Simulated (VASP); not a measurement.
# RbTeO3 (Pm-3m) in VASP: further runs

Runs on RbTeO3. Level: r2SCAN. Tasks: single point, relaxation of cell and atoms.

Everything below comes from runs of VASP 6.6.1. Logs are shortened: lines on timing, memory, paths and dates and some standing lists are left out, and cuts for length are marked.

## 1. The cell of the first run

Symmetry: Pm-3m, No. 221, cubic system. The conventional cell has a = 4.125 Å, b = 4.125 Å, c = 4.125 Å, α = 90.00°, β = 90.00°, γ = 90.00°. Within 3.8 Å of Rb (site symmetry m-3m) lie 12 O at 2.92 Å and 8 Te at 3.57 Å. Within 2.7 Å of Te (site symmetry m-3m) lie 6 O at 2.06 Å. Within 2.7 Å of O (site symmetry 4/mmm) lie 2 Te at 2.06 Å.

## 2. Single point, r2SCAN

POSCAR

```
RbTeO3
1.0
    4.1253739982      0.0000000000      0.0000000000
    0.0000000000      4.1253739982      0.0000000000
    0.0000000000      0.0000000000      4.1253739982
Rb Te O
1 1 3
Direct
    0.0000000000      0.0000000000      0.0000000000
    0.5000000000      0.5000000000      0.5000000000
    0.5000000000      0.5000000000      0.0000000000
    0.0000000000      0.5000000000      0.5000000000
    0.5000000000      0.0000000000      0.5000000000
```

INCAR.step1

```
ALGO = Normal
EDIFF = 1E-4
ENCUT = 520
GGA = PE
ISMEAR = -1
LASPH = T
LCHARG = F
LREAL = F
LWAVE = T
NBANDS = 24
NELM = 80
PREC = Accurate
SIGMA = 0.05
```

INCAR.step2

```
ALGO = Normal
EDIFF = 1E-6
ENCUT = 520
ISIF = 2
ISMEAR = -1
ISTART = 1
LASPH = T
LCHARG = F
LMIXTAU = T
LREAL = F
LWAVE = F
METAGGA = R2SCAN
NBANDS = 24
NELM = 80
PREC = Accurate
SIGMA = 0.05
```

KPOINTS

```
k-points
0
Gamma
  6 6 6
```

Potentials or basis: VASP PAW PBE potentials, release 64 (Rb_sv, Te, O).

Command:

```sh
cat potpaw_PBE.64/Rb_sv/POTCAR potpaw_PBE.64/Te/POTCAR potpaw_PBE.64/O/POTCAR > POTCAR
cp INCAR.step1 INCAR
mpirun -np 1 vasp_std > vasp.out
cp INCAR.step2 INCAR
mpirun -np 1 vasp_std > vasp.out
```

OUTCAR:

```text
EDIFF = 1E-6
   ENCUT = 520
   ISIF = 2
   ISMEAR = -1
   ISTART = 1
   LASPH = T
   LREAL = F
   METAGGA = R2SCAN
   NELM = 80
   PREC = Accurate

 ion  position               nearest neighbor table
   1  0.000  0.000  0.000-   3 2.92   4 2.92   5 2.92   4 2.92   5 2.92   3 2.92   4 2.92   4 2.92
                             3 2.92   5 2.92   5 2.92   3 2.92   2 3.57   2 3.57   2 3.57   2 3.57
   2  0.500  0.500  0.500-   3 2.06   4 2.06   5 2.06   3 2.06   5 2.06   4 2.06   1 3.57   1 3.57
                             1 3.57   1 3.57   1 3.57   1 3.57   1 3.57   1 3.57
   3  0.500  0.500  0.000-   2 2.06   2 2.06   1 2.92   1 2.92   1 2.92   1 2.92
   4  0.000  0.500  0.500-   2 2.06   2 2.06   1 2.92   1 2.92   1 2.92   1 2.92
   5  0.500  0.000  0.500-   2 2.06   2 2.06   1 2.92   1 2.92   1 2.92   1 2.92

  LATTYP: Found a simple cubic cell.
 ALAT       =     4.1253739982

  Lattice vectors:

 A1 = (   4.1253739982,   0.0000000000,   0.0000000000)
 A2 = (   0.0000000000,   4.1253739982,   0.0000000000)
 A3 = (   0.0000000000,   0.0000000000,   4.1253739982)

Analysis of symmetry for initial positions (statically):
=====================================================================
 Subroutine PRICEL returns:
 Original cell was already a primitive cell.

 Routine SETGRP: Setting up the symmetry group for a
 simple cubic supercell.

 Subroutine GETGRP returns: Found 48 space group operations
 (whereof 48 operations were pure point group operations)
 out of a pool of 48 trial point group operations.

The static configuration has the point symmetry O_h .

Analysis of symmetry for dynamics (positions and initial velocities):
=====================================================================
 Subroutine PRICEL returns:
 Original cell was already a primitive cell.

 Routine SETGRP: Setting up the symmetry group for a
 simple cubic supercell.

 Subroutine GETGRP returns: Found 48 space group operations
 (whereof 48 operations were pure point group operations)
 out of a pool of 48 trial point group operations.

The dynamic configuration has the point symmetry O_h .

 Subroutine INISYM returns: Found 48 space group operations
 (whereof 48 operations are pure point group operations),
[... 91 lines left out ...]
   ISPIN  =      1    spin polarized calculation?
   LNONCOLLINEAR =      F non collinear calculations
   LSORBIT =      F    spin-orbit coupling
   LASPH  =      T    aspherical Exc in radial PAW
   ENCUT  =  520.0 eV  38.22 Ry    6.18 a.u.   7.67  7.67  7.67*2*pi/ulx,y,z
   NELM   =     80;   NELMIN=  2; NELMDL=  0     # of ELM steps
   EDIFF  = 0.1E-05   stopping-criterion for ELM
   LREAL  =      F    real-space projection
   EDIFFG = 0.1E-04   stopping-criterion for IOM
   NSW    =      0    number of steps for IOM
   IBRION =     -1    ionic relax: 0-MD 1-quasi-New 2-CG
   NFREE  =      0    steps in history (QN), initial steepest desc. (CG)
   ISIF   =      2    stress and relaxation
   ISYM   =      2    0-nonsym 1-usesym 2-fastsym
   POTIM  = 0.5000    time-step for ionic-motion
   TEBEG  =    0.0;   TEEND  =   0.0 temperature during run
   PSTRESS=    0.0 pullay stress
   NELECT =      33.0000    total number of electrons
   NUPDOWN=      -1.0000    fix difference up-down
   EMIN   =  10.00;   EMAX   =-10.00  energy-range for DOS
   EFERMI =   0.00;   METHOD = LEGACY
   ISMEAR =    -1;   SIGMA  =   0.05  broadening in eV -4-tet -1-fermi 0-gaus
   EFERMI_NEDOS =   21; number of points for ismear=-14 and -15
   IALGO  =     38    algorithm
   IMIX   =      4    mixing-type and parameters
     AMIX     =   0.40;   BMIX     =  1.00
     AMIX_MAG =   1.60;   BMIX_MAG =  1.00
  volume/ion in A,a.u.               =      14.04        94.76
  Fermi-wavevector in a.u.,A,eV,Ry     =   1.272866  2.405369 22.044007  1.620189
  Thomas-Fermi vector in A             =   2.405721
   LORBIT       =      0    0 simple, 1 ext, 2 COOP (PROOUT), +10 PAW based schemes
   METAGGA = R2SCAN    functional components
   LHFCALC =     F    Hartree Fock is set to
   AEXX    =    0.0000 exact exchange contribution
   IVDW    =     0    specifies the selected vdW correction
   LEPSILON=     F    determine dielectric tensor
   LRPA    =     F    only Hartree local field effects (RPA)
 non-spin polarized calculation
  energy-cutoff  :      520.00
  volume of cell :       70.21
 maximum number of plane-waves:      1924
 NGX is ok and might be reduce to    32
   NGX = 15   NGY = 15   NGZ = 15

 number of electron      33.0000018 magnetization

 Free energy of the ion-electron system (eV)
  ---------------------------------------------------
  ext. energy  EPLUGINS =         0.00000000
  ---------------------------------------------------
  free energy    TOTEN  =       -63.74397951 eV

  energy without entropy =      -63.73236969  energy(sigma->0) =      -63.73817460

 E-fermi :   4.5635     XC(G=0): -11.1446

 val. band max:        4.5339013701   @ k =   0.5000   0.0000   0.0000
 cond. band min:       4.7792657886   @ k =   0.5000   0.1667   0.0000
 fundamental gap:      0.2453644185
 Fermi energy:         4.5634758887

 k-point     1 :       0.0000    0.0000    0.0000
  band No.  band energies     occupation
      1     -21.1807      2.00000
      2     -16.6419      2.00000
      3     -13.9729      2.00000
      4     -13.9729      2.00000
      5      -5.1665      2.00000
      6      -5.1665      2.00000
[... 529 lines left out ...]
     23      14.8129      0.00000
     24      15.5101      0.00000

------------------------ aborting loop because EDIFF is reached ----------------------------------------

  FORCE on cell =-STRESS in cart. coord.  units (eV):
  Direction    XX          YY          ZZ          XY          YZ          ZX
  --------------------------------------------------------------------------------------
  -------------------------------------------------------------------------------------
  Total       -0.1958439     -0.1958439     -0.1958439      0.0000000      0.0000000      0.0000000
  in kB       -4.4692083     -4.4692083     -4.4692083      0.0000000      0.0000000      0.0000000
  external PRESSURE =      -4.4692083 kB  Pullay stress =       0.0000000 kB

 VOLUME and BASIS-vectors are now :
 -----------------------------------------------------------------------------
  energy-cutoff  :      520.00
  volume of cell :       70.21
      direct lattice vectors                 reciprocal lattice vectors
     4.125373998  0.000000000  0.000000000     0.242402265  0.000000000  0.000000000
     0.000000000  4.125373998  0.000000000     0.000000000  0.242402265  0.000000000
     0.000000000  0.000000000  4.125373998     0.000000000  0.000000000  0.242402265

 POSITION                                       TOTAL-FORCE (eV/Angst)
 -----------------------------------------------------------------------------------
      0.00000      0.00000      0.00000         0.000000      0.000000      0.000000
      2.06269      2.06269      2.06269         0.000000      0.000000      0.000000
      2.06269      2.06269      0.00000         0.000000      0.000000      0.000000
      0.00000      2.06269      2.06269         0.000000      0.000000      0.000000
      2.06269      0.00000      2.06269         0.000000      0.000000      0.000000
 -----------------------------------------------------------------------------------
    total drift:                                0.000000     -0.000000     -0.000000

  FREE ENERGIE OF THE ION-ELECTRON SYSTEM (eV)
  ---------------------------------------------------
  free  energy   TOTEN  =       -63.7439795139 eV

  energy  without entropy=      -63.7323696930  energy(sigma->0) =      -63.73817460
```

OUTCAR.step1:

```text
EDIFF = 1E-4
   ENCUT = 520
   GGA = PE
   ISMEAR = -1
   LASPH = T
[... 766 lines left out ...]
      2.06269      2.06269      2.06269         0.000000      0.000000      0.000000
      2.06269      2.06269      0.00000         0.000000      0.000000      0.000000
      0.00000      2.06269      2.06269         0.000000      0.000000      0.000000
      2.06269      0.00000      2.06269         0.000000      0.000000      0.000000
 -----------------------------------------------------------------------------------
    total drift:                                0.000000     -0.000000     -0.000000

  FREE ENERGIE OF THE ION-ELECTRON SYSTEM (eV)
  ---------------------------------------------------
  free  energy   TOTEN  =       -24.6947645262 eV

  energy  without entropy=      -24.6829298650  energy(sigma->0) =      -24.68884720
```

OSZICAR.step1:

```text
N       E                     dE             d eps       ncg     rms          rms(c)
DAV:   1     0.180451115446E+03    0.18045E+03   -0.16777E+04   960   0.128E+03
DAV:   2    -0.196950286598E+02   -0.20015E+03   -0.19322E+03  1280   0.269E+02
DAV:   3    -0.298272090549E+02   -0.10132E+02   -0.10077E+02  1272   0.600E+01
DAV:   4    -0.300543626626E+02   -0.22715E+00   -0.22707E+00  1344   0.802E+00
DAV:   5    -0.300574797008E+02   -0.31170E-02   -0.31170E-02  1296   0.695E-01    0.251E+01
DAV:   6    -0.248120245901E+02    0.52455E+01   -0.17214E+01  1096   0.277E+01    0.129E+01
DAV:   7    -0.247435470414E+02    0.68478E-01   -0.13089E+00  1112   0.687E+00    0.152E+01
DAV:   8    -0.247264822005E+02    0.17065E-01   -0.24258E-02  1232   0.988E-01    0.138E+01
DAV:   9    -0.246983135051E+02    0.28169E-01   -0.96803E-02  1160   0.217E+00    0.759E-01
DAV:  10    -0.246946065345E+02    0.37070E-02   -0.14362E-02  1120   0.759E-01    0.131E+00
DAV:  11    -0.246947647836E+02   -0.15825E-03   -0.14750E-03  1232   0.240E-01    0.168E-01
DAV:  12    -0.246947645262E+02    0.25743E-06   -0.82672E-05   760   0.660E-02
   1 F= -.24694765E+02 E0= -.24688847E+02  d E =-.118347E-01
```

Wall time 44 s (1 thread of Intel Xeon 6975P-C (Granite Rapids), shared host); peak memory 0.2 GiB.

What came out:

| Quantity | Value |
| --- | --- |
| Free energy | -63.7440 eV |
| Pressure | -0.4 GPa |
| Band gap on the k mesh | zero (an odd number of electrons rules out a gap without spin polarisation) |

Caveat: the PAW data sets were made with another functional, which shifts forces and pressure a little; spin-orbit coupling is left out, which moves the levels of the heavy elements; an odd number of electrons without spin polarisation forces a metal; a magnetic or distorted state may lie lower.

## 3. Single point, r2SCAN

This run uses another cell than the first one, of 14.25 Å³/atom.

Changes to POSCAR since step 2:

```diff
@@ -2,5 +2,5 @@
 1.0
-    4.1253739982      0.0000000000      0.0000000000
-    0.0000000000      4.1253739982      0.0000000000
-    0.0000000000      0.0000000000      4.1253739982
+    4.1458985847      0.0000000000      0.0000000000
+    0.0000000000      4.1458985847      0.0000000000
+    0.0000000000      0.0000000000      4.1458985847
 Rb Te O
```

INCAR.step1

```
SYSTEM = RbTeO3
PREC     = Accurate       ! precision mode
ENCUT    = 520            ! plane-wave cutoff, eV
ISMEAR   = -1             ! smearing method
SIGMA    = 0.05           ! smearing width, eV
LREAL    = .FALSE.        ! projectors in reciprocal space
LASPH    = .TRUE.         ! aspherical terms in the spheres
NELM     = 60             ! most SCF steps
NBANDS   = 24             ! bands
GGA      = PE             ! functional
ALGO     = Normal         ! electronic algorithm
EDIFF    = 1E-4           ! SCF threshold, eV
LWAVE    = .TRUE.         ! write WAVECAR
LCHARG   = .FALSE.        ! write CHGCAR
```

INCAR.step2

```
SYSTEM = RbTeO3
PREC     = Accurate       ! precision mode
ENCUT    = 520            ! plane-wave cutoff, eV
EDIFF    = 1E-7           ! SCF threshold, eV
ISMEAR   = -1             ! smearing method
SIGMA    = 0.05           ! smearing width, eV
LREAL    = .FALSE.        ! projectors in reciprocal space
LASPH    = .TRUE.         ! aspherical terms in the spheres
NELM     = 60             ! most SCF steps
ALGO     = Normal         ! electronic algorithm
ISIF     = 2              ! what is computed and relaxed
LWAVE    = .FALSE.        ! write WAVECAR
LCHARG   = .TRUE.         ! write CHGCAR
METAGGA  = R2SCAN         ! meta-GGA
LMIXTAU  = .TRUE.       
LELF     = .TRUE.         ! ELF
LVHAR    = .TRUE.       
NBANDS   = 24             ! bands
ISTART   = 1
```

KPOINTS

```
regular mesh
0
G
  6 6 6
  0 0 0
```

Potentials or basis: VASP PAW PBE potentials, release 64 (Rb_sv, Te, O).

Command:

```sh
cat potpaw_PBE.64/Rb_sv/POTCAR potpaw_PBE.64/Te/POTCAR potpaw_PBE.64/O/POTCAR > POTCAR
cp INCAR.step1 INCAR
mpirun -np 1 vasp_std > vasp.out
cp INCAR.step2 INCAR
mpirun -np 1 vasp_std > vasp.out
```

It took 50 s on 1 thread of Intel Xeon 6975P-C (Granite Rapids), shared host; peak memory 0.2 GiB.

The run converged. Its results:

| Item | Value |
| --- | --- |
| Free energy | -63.7356 eV |
| Pressure | -2.4 GPa |
| Band gap on the k mesh | zero (an odd number of electrons rules out a gap without spin polarisation) |

Levels at points of the mesh, in eV from the Fermi level:
```tsv
k point	band 14	band 15	band 16	band 17	band 18	band 19
(0.00, 0.00, 0.00)	-2.28	-2.02	-2.02	-2.02	7.21	7.23
(0.50, 0.00, 0.00)	-2.45	-2.42	-2.42	-0.02	4.82	8.12
(0.50, 0.50, 0.00)	-2.75	-2.75	-1.34	2.27	3.69	3.69
(0.50, 0.50, 0.50)	-1.30	-1.30	-1.30	2.28	2.28	2.28
```

Caveat: the PAW data sets were made with another functional, which shifts forces and pressure a little; spin-orbit coupling is left out, which moves the levels of the heavy elements; an odd number of electrons without spin polarisation forces a metal; a magnetic or distorted state may lie lower.

(Part 1 of 2 ends here.)
